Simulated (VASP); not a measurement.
Here is the system:

```
MoSe2
1.0
    1.65925    -2.87391     0.00000
    1.65925     2.87391     0.00000
    0.00000     0.00000    13.48769
Mo Se
2 4
Direct
  0.33333   0.66667   0.25000
  0.66667   0.33333   0.75000
  0.33333   0.66667   0.87274
  0.66667   0.33333   0.37274
  0.66667   0.33333   0.12726
  0.33333   0.66667   0.62726
```

Calculation: r2SCAN meta-GGA, VASP's PBE PAW potentials (set 64) (plane waves; VASP 6.6.1). Settings: 400 eV cut-off, 9×9×2 Γ-centred mesh, tetrahedra with Blöchl corrections, potentials Mo_sv Se.

The path is coarsely sampled, so an indirect gap can come out somewhat too large.

Problem. Give the energies of bands 17 to 30 at the high-symmetry points, in eV from the valence-band maximum.

Solution. 
```json
[
 {"band": "17", "Γ": "-2.65", "M": "-4.57", "K": "-4.52", "A": "-2.65", "L": "-4.31", "H": "-4.43"},
 {"band": "18", "Γ": "-2.64", "M": "-4.11", "K": "-4.34", "A": "-2.65", "L": "-4.31", "H": "-4.43"},
 {"band": "19", "Γ": "-2.64", "M": "-3.31", "K": "-3.90", "A": "-2.27", "L": "-3.29", "H": "-4.02"},
 {"band": "20", "Γ": "-1.63", "M": "-3.26", "K": "-3.90", "A": "-2.27", "L": "-3.29", "H": "-4.02"},
 {"band": "21", "Γ": "-1.63", "M": "-2.39", "K": "-3.47", "A": "-1.62", "L": "-2.32", "H": "-3.28"},
 {"band": "22", "Γ": "-1.61", "M": "-2.24", "K": "-3.47", "A": "-1.62", "L": "-2.32", "H": "-3.28"},
 {"band": "23", "Γ": "-1.61", "M": "-1.22", "K": "-2.48", "A": "-1.62", "L": "-1.15", "H": "-2.56"},
 {"band": "24", "Γ": "-1.13", "M": "-1.08", "K": "-2.48", "A": "-1.62", "L": "-1.15", "H": "-2.56"},
 {"band": "25", "Γ": "-0.87", "M": "-1.07", "K": "-0.39", "A": "-0.21", "L": "-1.04", "H": "-0.34"},
 {"band": "26", "Γ": "0.00", "M": "-1.02", "K": "-0.28", "A": "-0.21", "L": "-1.04", "H": "-0.34"},
 {"band": "27", "Γ": "2.64", "M": "1.65", "K": "1.20", "A": "2.65", "L": "1.66", "H": "1.20"},
 {"band": "28", "Γ": "2.64", "M": "1.68", "K": "1.20", "A": "2.65", "L": "1.66", "H": "1.20"},
 {"band": "29", "Γ": "2.67", "M": "2.00", "K": "2.12", "A": "2.65", "L": "2.11", "H": "2.46"},
 {"band": "30", "Γ": "2.67", "M": "2.21", "K": "2.86", "A": "2.65", "L": "2.11", "H": "2.46"}
]
```

The gap is indirect, 1.17 eV, from the valence maximum at Γ to the conduction minimum at K-Γ at 0.40.

The compound is MoSe2 in the 2H layered structure. It was relaxed first, which changed the volume by +6 %.
